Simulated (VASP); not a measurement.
Energy against volume of EuO (rock salt). Computed with MS2 meta-GGA, VASP's PBE PAW potentials (set 64) (plane waves; VASP). Settings: 520 eV cut-off, 9×9×9 Γ-centred mesh, Gaussian smearing of 0.050 eV, potentials Eu_2 O.

The 4f electrons are frozen in the core of the lanthanide potential, so 4f levels, which can set the real gap, and their magnetism are missing.

| V (Å³/atom) | E (eV/atom) |
|---|---|
| 13.814 | -1.83064 |
| 14.254 | -1.84935 |
| 14.695 | -1.85541 |
| 15.136 | -1.85095 |

Q: Fit these four points and predict the energy of the run at 15.577 Å³/atom.

A: A cubic in V^(−2/3), the third-order Birch-Murnaghan form, passes through the four points with V0 = 14.71 Å³/atom and B0 = 126 GPa, and gives -1.8378 eV/atom there. The run gave -1.8376 eV/atom, +0.2 meV/atom from the fit; all five points give B0 = 127 GPa.

The compound is EuO in the rock salt structure. It was relaxed first, which changed the volume by -13 %.
